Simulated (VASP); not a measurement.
# LaAs in VASP 6.6.1, single-point calculation

INCAR

```
LASPH = .TRUE.
NBANDS = 15
ISIF = 2
LCHARG = .FALSE.
SIGMA = 0.02
ENCUT = 520
PREC = Accurate
ISMEAR = -1
NELM = 6
LWAVE = .FALSE.
LREAL = .FALSE.
NSW = 0
GGA = PE
IBRION = -1
EDIFF = 1E-7
```

KPOINTS

```
KPOINTS created by Atomic Simulation Environment
0
Gamma
8 8 8
0 0 0
```

POSCAR

```
La As
 1.0000000000000000
     0.0000000000000000    3.0365762011999999    3.1020290133000001
     3.0365762011999999    0.0000000000000000    3.1020290133000001
     3.0365762011999999    3.0365762011999999    0.0000000000000000
 La  As
   1   1
Cartesian
  0.0000000000000000  0.0000000000000000  0.0000000000000000
  3.0365762011999999  3.0365762011999999  3.1020290133000001
```

The recommended PBE PAW datasets give the neutral cell 16 valence electrons.

Command

```
mpirun -np 1 vasp_std
```

Predict the outcome of this run.

It didn't converge.

OSZICAR

```
N       E                     dE             d eps       ncg     rms          rms(c)
DAV:   1     0.130436680052E+03    0.13044E+03   -0.56370E+03  1778   0.134E+03
DAV:   2     0.898971622548E-01   -0.13035E+03   -0.11910E+03  2234   0.198E+02
DAV:   3    -0.122977436060E+02   -0.12388E+02   -0.12002E+02  2589   0.990E+01
DAV:   4    -0.128449329302E+02   -0.54719E+00   -0.54460E+00  3080   0.161E+01
DAV:   5    -0.128618608760E+02   -0.16928E-01   -0.16920E-01  2383   0.256E+00    0.342E+00
DAV:   6    -0.126683085498E+02    0.19355E+00   -0.65566E-01  3013   0.368E+00
   1 F= -.12668309E+02 E0= -.12668249E+02  d E =-.119863E-03
```

Standard output (part)

```
POSCAR found type information on POSCAR LaAs
 POSCAR found :  2 types and       2 ions
 LDA part: xc-table for (Slater+PW92), standard interpolation
 POSCAR, INCAR and KPOINTS ok, starting setup
 WAVECAR not read
 entering main loop
|     The electronic self-consistency was not achieved in the given           |
|     number of steps (NELM). The forces and other quantities evaluated       |
|     might not be reliable so examine the results carefully. If you find     |
|     spurious results, we suggest increasing NELM, if you were close to      |
|     convergence or switching to a different ALGO or adjusting the           |
|     density mixing parameters otherwise.                                    |
```

The fault: too few electronic steps.

Run time: the VASP run behind this (2 atoms in its input) lasted 8.2 s of wall time on one MPI rank of Intel Xeon 6975P-C. The host was shared with other jobs, which can slow a run.
